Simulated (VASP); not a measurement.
The system is PbBrCl, a slab with vacuum.

```
Pb Cl Br
1.0
     4.18076    0.00000    0.00000
    -2.09038    3.62065    0.00000
     0.00000    0.00000   32.00000
Pb Cl Br
1 1 1
Direct
  0.00000 0.00000 0.50219
  0.33333 0.66667 0.55470
  0.33333 0.66667 0.44310
```

The cell was built by a generator and needn't be a form met in nature.

Base run:

| Quantity | Value |
| --- | --- |
| Program | VASP 6.6.1 |
| Functional | PBE |
| Dispersion | D3(BJ) |
| Potentials or basis | VASP PAW PBE potentials, release 64 (Pb_d, Cl, Br) |
| Cutoff | 520 eV |
| k mesh | 9 × 9 × 1 |
| Occupations | gaussian, width 0.1 eV |
| Spin | no spin polarisation |

Its results: band gap on the k mesh 3.34 eV, indirect (least direct gap 3.40 eV).

Q: The run is repeated on the same cell with these changes: k mesh from 9 × 9 × 1 to 6 × 6 × 1; occupations from gaussian, width 0.1 eV to gaussian, width 0.02 eV. What comes out?

A: Band gap on the k mesh 3.28 eV, indirect (least direct gap 3.40 eV).

Caveats: spin-orbit coupling is left out, which as a rule narrows the gap of such compounds by several tenths of an eV.

A k mesh can miss the band edges.

Time and hardware: of two timed runs behind this (PBE+D3(BJ) single point; inputs of 3 atoms), the shorter took 3.9 min of wall time and the longer 7.1 min, on one MPI rank of AMD EPYC 7R43 (Zen 3). Launch command: `mpirun -np 1 vasp_std > vasp.out`. The hosts were shared with other jobs, which can slow a run.
